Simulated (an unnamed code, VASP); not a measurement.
**Mg3SnO in two plane-wave programs**

Wanted: the spread between two codes on one cell, functional and k mesh. The cell is generated by rule, not measured, and may not be a known phase. The cell is taken from a series of runs on this material, whose earlier steps may have relaxed, scaled, displaced or heated it; both programs get it as it stands.

Method: plane waves, with VASP 6.6.1 beside it; PBE, in the unnamed code.

The structure was built from a prototype and need not be the compound's stable phase.

**1. The structure**

Symmetry: Pm-3m, No. 221, cubic system. The conventional cell has a = 3.899 Å, b = 3.899 Å, c = 3.899 Å, α = 90.00°, β = 90.00°, γ = 90.00°. Nearest to Sn lie 12 Mg at 2.76 Å. Nearest to O lie 6 Mg at 1.95 Å. Nearest to Mg lie 2 O at 1.95 Å. It derives from Mg3O1Sn1. Farther neighbours and most contacts between anions are not listed.

Coordinates:

```cif
data_structure
_symmetry_space_group_name_H-M 'P 1'
_symmetry_Int_Tables_number 1
_cell_length_a 3.8990
_cell_length_b 3.8990
_cell_length_c 3.8990
_cell_angle_alpha 90.000
_cell_angle_beta 90.000
_cell_angle_gamma 90.000
_cell_volume 59.27
loop_
_atom_site_label
_atom_site_type_symbol
_atom_site_fract_x
_atom_site_fract_y
_atom_site_fract_z
_atom_site_occupancy
Sn1 Sn 0.00000 0.00000 0.00000 1
O2 O 0.50000 0.50000 0.50000 1
Mg3 Mg 0.50000 0.50000 0.00000 1
Mg4 Mg 0.50000 0.00000 0.50000 1
Mg5 Mg 0.00000 0.50000 0.50000 1
```

**2. VASP: relaxation of cell and atoms, PBE**

The relaxed volume is the usual yardstick between codes: in a stiff, nearly cubic crystal its relative difference is about their pressure difference at one cell divided by the bulk modulus.

Lines of VASP's logs that name or quote its potential files are left out.

File INCAR:

```
ALGO = Normal
EDIFF = 1E-7
EDIFFG = -0.01
ENCUT = 600
GGA = PE
IBRION = 2
ISIF = 3
ISMEAR = -1
LASPH = T
LCHARG = F
LREAL = F
LWAVE = F
NELM = 100
NSW = 100
PREC = Accurate
SIGMA = 0.02
```

File POSCAR:

```
Mg3SnO
1.0
    3.8989751400      0.0000000000      0.0000000000
    0.0000000000      3.8989751400      0.0000000000
    0.0000000000      0.0000000000      3.8989751400
Sn O Mg
1 1 3
Direct
    0.0000000000      0.0000000000      0.0000000000
    0.5000000000      0.5000000000      0.5000000000
    0.5000000000      0.5000000000      0.0000000000
    0.5000000000      0.0000000000      0.5000000000
    0.0000000000      0.5000000000      0.5000000000
```

File KPOINTS:

```
k-points
0
Gamma
  6 6 6
```

Potentials, in the order of the species: Sn_d, O and Mg (PBE family, release 64).

Launch:

```console
mpirun -np 1 vasp_std > vasp.out
```

Numbers of over 12 decimals in the logs are rounded to 6 here.

The program printed:

```text
[banner, memory and clock lines left out]
POSCAR found type information on POSCAR SnO Mg
 POSCAR found :  3 types and       5 ions
 LDA part: xc-table for (Slater+PW92), standard interpolation
 POSCAR, INCAR and KPOINTS ok, starting setup
 FFT: planning ... GRIDC
 FFT: planning ... GRID_SOFT
 FFT: planning ... GRID
 WAVECAR not read
 entering main loop
N       E                     dE             d eps       ncg     rms          rms(c)
DAV:   1     0.212607988343E+03    0.21261E+03   -0.13970E+04   689   0.208E+03
DAV:   2     0.683747103483E+01   -0.20577E+03   -0.20171E+03   792   0.463E+02
DAV:   3    -0.171599895970E+02   -0.23997E+02   -0.23446E+02   773   0.135E+02
DAV:   4    -0.177970110605E+02   -0.63702E+00   -0.63636E+00   827   0.235E+01
DAV:   5    -0.178119306474E+02   -0.14920E-01   -0.14918E-01   877   0.362E+00    0.940E+00
DAV:   6    -0.155984281615E+02    0.22135E+01   -0.10512E+01   707   0.222E+01    0.384E+00
DAV:   7    -0.155822051745E+02    0.16223E-01   -0.83969E-01   700   0.662E+00    0.217E+00
DAV:   8    -0.155362248093E+02    0.45980E-01   -0.25739E-01   850   0.499E+00    0.657E-01
DAV:   9    -0.155247639479E+02    0.11461E-01   -0.55264E-02   775   0.234E+00    0.203E-01
DAV:  10    -0.155250697874E+02   -0.30584E-03   -0.13530E-02   761   0.921E-01    0.934E-02
DAV:  11    -0.155249811222E+02    0.88665E-04   -0.14410E-03   884   0.362E-01    0.372E-02
DAV:  12    -0.155249826247E+02   -0.15025E-05   -0.21651E-04   764   0.128E-01    0.200E-02
DAV:  13    -0.155249786645E+02    0.39603E-05   -0.17389E-05   825   0.445E-02    0.141E-02
DAV:  14    -0.155249759253E+02    0.27392E-05   -0.30267E-05   811   0.491E-02    0.299E-03
DAV:  15    -0.155249758204E+02    0.10484E-06   -0.31406E-06   732   0.160E-02    0.987E-04
DAV:  16    -0.155249758607E+02   -0.40312E-07   -0.15859E-07   436   0.422E-03
   1 F= -.15524976E+02 E0= -.15524975E+02  d E =-.155250E+02
[...]
2 F= -.18065477E+02 E0= -.18064258E+02  d E =-.254050E+01
[...]
3 F= -.18494436E+02 E0= -.18493657E+02  d E =-.296946E+01
[...]
4 F= -.18495657E+02 E0= -.18494865E+02  d E =-.297068E+01
       N       E                     dE             d eps       ncg     rms          rms(c)
DAV:   1    -0.184963870955E+02   -0.72963E-03   -0.13604E-02   774   0.162E+00    0.158E-01
DAV:   2    -0.184958011728E+02    0.58592E-03   -0.24888E-03   731   0.542E-01    0.531E-02
DAV:   3    -0.184957307829E+02    0.70390E-04   -0.21724E-04   844   0.177E-01    0.237E-02
DAV:   4    -0.184957150790E+02    0.15704E-04   -0.55469E-05   943   0.879E-02    0.801E-03
DAV:   5    -0.184957146507E+02    0.42828E-06   -0.15692E-05   728   0.306E-02    0.406E-03
DAV:   6    -0.184957143862E+02    0.26448E-06   -0.52490E-06   742   0.148E-02    0.200E-03
DAV:   7    -0.184957146832E+02   -0.29703E-06   -0.77440E-07   669   0.647E-03    0.304E-04
DAV:   8    -0.184957147971E+02   -0.11386E-06   -0.60014E-08   343   0.237E-03    0.938E-05
DAV:   9    -0.184957148074E+02   -0.10343E-07   -0.78376E-09   343   0.854E-04
   5 F= -.18495715E+02 E0= -.18494925E+02  d E =-.573709E-04
[... lines that VASP prints between these steps are left out, but for these:]
 ZBRENT: interpolating
 ZBRENT: accuracy reached
 reached required accuracy - stopping structural energy minimisation
```

Parts of OUTCAR (step 2):

```text
 ion  position               nearest neighbor table
   1  0.000  0.000  0.000-   3 2.76   4 2.76   5 2.76   4 2.76   5 2.76   3 2.76   5 2.76   5 2.76
                             3 2.76   4 2.76   4 2.76   3 2.76
   2  0.500  0.500  0.500-   3 1.95   4 1.95   5 1.95   3 1.95   4 1.95   5 1.95
   3  0.500  0.500  0.000-   2 1.95   2 1.95   4 2.76   5 2.76   1 2.76   4 2.76   5 2.76   1 2.76
                             4 2.76   4 2.76   1 2.76   5 2.76   5 2.76   1 2.76
   4  0.500  0.000  0.500-   2 1.95   2 1.95   3 2.76   5 2.76   1 2.76   3 2.76   1 2.76   3 2.76
                             5 2.76   3 2.76   1 2.76   5 2.76   1 2.76   5 2.76
   5  0.000  0.500  0.500-   2 1.95   2 1.95   3 2.76   4 2.76   1 2.76   3 2.76   1 2.76   4 2.76
                             1 2.76   1 2.76   3 2.76   4 2.76   3 2.76   4 2.76

----------------------------------------------------------------------------------------

  volume of cell :      59.2722

  direct lattice vectors                    reciprocal lattice vectors
     3.898975140  0.000000000  0.000000000     0.256477655  0.000000000  0.000000000
     0.000000000  3.898975140  0.000000000     0.000000000  0.256477655  0.000000000
     0.000000000  0.000000000  3.898975140     0.000000000  0.000000000  0.256477655

 Following reciprocal coordinates:
            Coordinates               Weight
  0.000000  0.000000  0.000000      1.000000
  0.166667  0.000000  0.000000      6.000000
  0.333333  0.000000  0.000000      6.000000
  0.500000  0.000000  0.000000      3.000000
  0.166667  0.166667  0.000000     12.000000
  0.333333  0.166667  0.000000     24.000000
  0.500000  0.166667  0.000000     12.000000
  0.333333  0.333333  0.000000     12.000000
  0.500000  0.333333  0.000000     12.000000
  0.500000  0.500000  0.000000      3.000000
[...]
10       0.4799      2.00000
     11       2.7225      2.00000
     12       3.6445      2.00000
     13       6.0913      0.99533
     14       6.2118      0.00478
     15       8.4935      0.00000
     16       9.0754      0.00000
     17       9.6828      0.00000

 k-point    10 :       0.5000    0.5000    0.0000
  band No.  band energies     occupation
      1     -14.7775      2.00000
      2     -14.7683      2.00000
      3     -14.7683      2.00000
      4     -14.7570      2.00000
      5     -14.7433      2.00000
      6     -13.5080      2.00000
      7      -1.3984      2.00000
      8      -0.7443      2.00000
      9      -0.7443      2.00000
     10       0.4973      2.00000
     11       3.4104      2.00000
     12       3.4104      2.00000
     13       5.2735      2.00000
     14       6.4804      0.00000
     15       8.5136      0.00000
     16       8.8841      0.00000
     17       8.8841      0.00000

 k-point    11 :       0.1667    0.1667    0.1667
  band No.  band energies     occupation
      1     -14.7675      2.00000
      2     -14.7669      2.00000
      3     -14.7669      2.00000
      4     -14.7592      2.00000
      5     -14.7592      2.00000
      6     -13.5719      2.00000
      7      -2.7176      2.00000
      8       0.0504      2.00000
      9       0.0504      2.00000
     10       0.6971      2.00000
     11       3.7774      2.00000
     12       4.3304      2.00000
     13       4.3304      2.00000
     14       8.7688      0.00000
     15       8.7688      0.00000
     16       9.5935      0.00000
     17       9.5935      0.00000

 k-point    12 :       0.3333    0.1667    0.1667
  band No.  band energies     occupation
      1     -14.7700      2.00000
      2     -14.7690      2.00000
      3     -14.7668      2.00000
      4     -14.7588      2.00000
      5     -14.7523      2.00000
      6     -13.5470      2.00000
      7      -2.4848      2.00000
      8      -0.1682      2.00000
      9       0.1900      2.00000
     10       0.7180      2.00000
     11       2.6281      2.00000
     12       4.2247      2.00000
     13       4.6415      2.00000
     14       8.4021      0.00000
     15       8.4240      0.00000
     16       9.5035      0.00000
     17       9.7352      0.00000

------------------------ aborting loop because EDIFF is reached ----------------------------------------

  FORCE on cell =-STRESS in cart. coord.  units (eV):
  Direction    XX          YY          ZZ          XY          YZ          ZX
  --------------------------------------------------------------------------------------
  augment   186.79392   186.79392   186.79392    -0.00000    -0.00000     0.00000
  -------------------------------------------------------------------------------------
  Total        0.0008209      0.0008209      0.0008209     -0.0000000     -0.0000000     -0.0000000
  in kB        0.0156402      0.0156402      0.0156402     -0.0000000     -0.0000000     -0.0000000
  external PRESSURE =       0.0156402 kB  Pullay stress =       0.0000000 kB

 VOLUME and BASIS-vectors are now :
 -----------------------------------------------------------------------------
  energy-cutoff  :      600.00
  volume of cell :       84.09
      direct lattice vectors                 reciprocal lattice vectors
     4.381139851 -0.000000000  0.000000000     0.228251102  0.000000000 -0.000000000
    -0.000000000  4.381139851 -0.000000000     0.000000000  0.228251102  0.000000000
     0.000000000 -0.000000000  4.381139851    -0.000000000  0.000000000  0.228251102

 POSITION                                       TOTAL-FORCE (eV/Angst)
 -----------------------------------------------------------------------------------
     -0.00000      4.38114     -0.00000        -0.000000     -0.000000      0.000000
      2.19057      2.19057      2.19057        -0.000000     -0.000000      0.000000
      2.19057      2.19057     -0.00000         0.000000      0.000000      0.000000
      2.19057     -0.00000      2.19057         0.000000      0.000000      0.000000
     -0.00000      2.19057      2.19057         0.000000      0.000000      0.000000
 -----------------------------------------------------------------------------------
    total drift:                                0.000000      0.000000     -0.000000

  FREE ENERGIE OF THE ION-ELECTRON SYSTEM (eV)
  ---------------------------------------------------
  free  energy   TOTEN  =       -18.4957148074 eV

  energy  without entropy=      -18.4941356548  energy(sigma->0) =      -18.49492523

 reached required accuracy - stopping structural energy minimisation

[... 8 further parts left out ...]
```

CONTCAR:

```
Mg3SnO
   1.00000000000000
     4.3811398505422945   -0.0000000000000000    0.0000000000000000
    -0.0000000000000000    4.3811398505422945   -0.0000000000000000
     0.0000000000000000   -0.0000000000000000    4.3811398505422945
  Sn              O               Mg
     1     1     3
Direct
     0.0000000000000000    1.0000000000000000    0.0000000000000000
     0.5000000000000000    0.5000000000000000    0.5000000000000000
     0.5000000000000000    0.5000000000000000    0.0000000000000000
     0.5000000000000000    0.0000000000000000    0.5000000000000000
     0.0000000000000000    0.5000000000000000    0.5000000000000000
```

(Part 1 of 2 ends here.)

[Lines on the potential files, build, host, timing and source positions are cut from VASP's logs without a mark.]

[Logs are printed without paths, hosts, clocks, repeated set-up lines and the standing remarks that a program may print on its own settings, such as how far it seeks lower states.]

[Hosts, paths, dates, database ids (printed as entryN), source tags and the programs' standing remarks are cut or masked in the printed files.]

[VASP runs that did not converge can be left out without a line of their own.]
